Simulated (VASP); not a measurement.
## Si: single point with PBE

The system is Si.

```
Si
1.0
     3.21380   -1.94322    0.99018
    -3.21444   -1.94446   -0.99057
     2.63455    1.94256  -12.32641
Si
8
Direct
  0.06128 0.03078 0.59412
  0.06306 0.53219 0.09412
  0.43568 0.71772 0.65590
  0.43754 0.21918 0.15588
  0.93758 0.46862 0.90587
  0.93803 0.96836 0.40587
  0.56315 0.78171 0.84412
  0.56367 0.28144 0.34412
```

```yaml
Program: VASP 6.6.1
Task: single point
Functional: PBE
Potentials_or_basis: VASP PAW PBE potentials, release 64 (Si)
Cutoff: 520 eV
k_mesh: 4 × 4 × 4
Occupations: gaussian, width 0.1 eV
Spin: no spin polarisation
Dipole_correction: no
Further_INCAR_settings: ALGO = Normal; EDIFF = 1e-06; NBANDS = 26
```

```
Pressure               : -0.1 GPa
Largest force          : 0.018 eV/Å
Band gap on the k mesh : 0.62 eV
```

Forces in eV/Å, atoms in the order of the input:
```
Si   0.012  0.003 -0.008
Si   0.010  0.006 -0.008
Si  -0.007 -0.012  0.012
Si  -0.007 -0.003  0.009
Si  -0.011 -0.009  0.007
Si  -0.011 -0.004  0.007
Si   0.009  0.012 -0.009
Si   0.005  0.007 -0.009
```

Stress tensor (GPa, compression positive):
```
-0.07 -0.01  0.02
-0.01 -0.15 -0.01
 0.02 -0.01 -0.01
```

Levels at points of the mesh, in eV from the valence-band top:
| k point | band 12 | band 13 | band 14 | band 15 | band 16 | band 17 | band 18 | band 19 | band 20 | band 21 |
| --- | --- | --- | --- | --- | --- | --- | --- | --- | --- | --- |
| (0.00, 0.00, 0.00) | -0.86 | -0.85 | -0.11 | -0.09 | 0.00 | 1.27 | 1.77 | 1.78 | 2.44 | 2.44 |
| (0.50, 0.00, 0.00) | -2.81 | -2.25 | -2.25 | -1.25 | -1.20 | 0.63 | 0.74 | 1.42 | 1.44 | 1.44 |
| (0.00, 0.50, 0.00) | -2.72 | -2.28 | -2.28 | -1.60 | -1.60 | 0.82 | 0.82 | 1.99 | 1.99 | 2.09 |
| (0.50, 0.50, 0.00) | -2.74 | -2.28 | -2.27 | -1.62 | -1.62 | 0.81 | 0.81 | 1.99 | 1.99 | 2.08 |
| (0.00, 0.00, 0.50) | -1.18 | -0.40 | -0.40 | -0.38 | -0.38 | 1.40 | 1.40 | 2.28 | 2.28 | 2.87 |
| (0.50, 0.00, 0.50) | -2.73 | -2.28 | -2.28 | -1.61 | -1.61 | 0.82 | 0.82 | 1.99 | 2.00 | 2.09 |
| (0.00, 0.50, 0.50) | -2.81 | -2.25 | -2.25 | -1.24 | -1.20 | 0.64 | 0.74 | 1.43 | 1.45 | 1.45 |
| (0.50, 0.50, 0.50) | -2.81 | -2.26 | -2.26 | -1.26 | -1.20 | 0.62 | 0.74 | 1.42 | 1.43 | 1.43 |

It took 2.6 min on 1 thread of AMD EPYC 7R43 64-Core Processor (Zen 3), with other jobs on the host, peak memory 0.28 GiB.

Caveat: the k points lie up to 0.47 Å⁻¹ apart. A hybrid or GW would open this gap; PBE tends to underestimate it.
